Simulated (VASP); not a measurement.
```
BaSi2
1.0
    4.07019     0.00000     0.00000
   -2.03509     3.52489     0.00000
    0.00000     0.00000     4.98742
Ba Si
1 2
Direct
  0.00000   0.00000   0.00000
  0.66667   0.33333   0.50000
  0.33333   0.66667   0.50000
```

These are LDA (Ceperley-Alder, Perdew-Zunger), VASP's LDA PAW potentials (set 64) (plane waves; VASP 6.6.1) values and carry that method's errors. Numerical set-up: 400 eV cut-off, 10×10×7 Γ-centred mesh, tetrahedra with Blöchl corrections, potentials Ba_sv Si.

Unless said otherwise, spin-orbit coupling is left out, though it shifts the bands of the heavy elements here.

**Question.** Tabulate the total density of states (states/eV per cell) against energy (eV; zero at the valence-band maximum or, without a gap, the Fermi level).

**Answer.** 
```
E (eV) | DOS (states/eV)
    -9.98 | ######## 1.13
    -9.77 | ########## 1.39
    -9.56 | ########### 1.49
    -9.25 | ######### 1.21
    -9.04 | ####### 1.01
    -8.83 | ### 0.47
    -8.62 | ## 0.25
    -8.41 |  0.00
    -8.20 |  0.02
    -7.89 | ### 0.40
    -7.68 | ####### 1.00
    -7.47 | ######## 1.06
    -7.26 | ###### 0.91
    -7.05 | ##### 0.70
    -6.74 | #### 0.57
    -6.53 | ### 0.48
    -6.32 | ### 0.42
    -6.12 | ### 0.40
    -5.91 | ### 0.37
    -5.59 | ## 0.33
    -5.38 | ## 0.27
    -5.17 | ## 0.31
    -4.97 | ### 0.42
    -4.76 | #### 0.55
    -4.55 | ##### 0.75
    -4.24 | ######### 1.26
    -4.03 | ######### 1.26
    -3.82 | ############ 1.72
    -3.61 | ############## 1.92
    -3.40 | ######### 1.32
    -3.09 | ###### 0.80
    -2.88 | ######### 1.24
    -2.67 | #################### 2.80
    -2.46 | ################ 2.32
    -2.25 | ######## 1.19
    -1.94 | ####### 1.03
    -1.73 | ### 0.42
    -1.52 | ## 0.25
    -1.31 | ########## 1.41
    -1.10 | ############ 1.72
    -0.89 | ########### 1.59
    -0.58 | ####### 0.97
    -0.37 | ######### 1.24
    -0.16 | ############# 1.78
     0.05 | ########### 1.48
     0.26 | ########## 1.36
     0.57 | ############# 1.79
     0.78 | ############### 2.04
     0.99 | ######### 1.21
     1.20 | ##### 0.74
     1.40 | ######## 1.09
     1.72 | ########### 1.51
     1.93 | ############ 1.64
     2.13 | ############# 1.82
     2.34 | ############# 1.83
     2.55 | ############# 1.87
     2.76 | ################## 2.52
     3.08 | ############################## 4.22
     3.28 | ################## 2.53
     3.49 | ################# 2.43
```
Only 13 bands were computed, and the states up to 3.5 eV nearly use them up, so the topmost part of the curve can be too low for want of higher bands.

Within 2 eV below the Fermi level the largest weight inside VASP's projection spheres is Si p, then Ba d.

The structure comes from a computed database's BaSi2 entry (P6/mmm); it isn't the ordinary phase of BaSi2, which is orthorhombic (Pnma) and a semiconductor, whereas this cell with flat silicon layers comes out metallic. It was relaxed first, which changed the volume by -5 %.
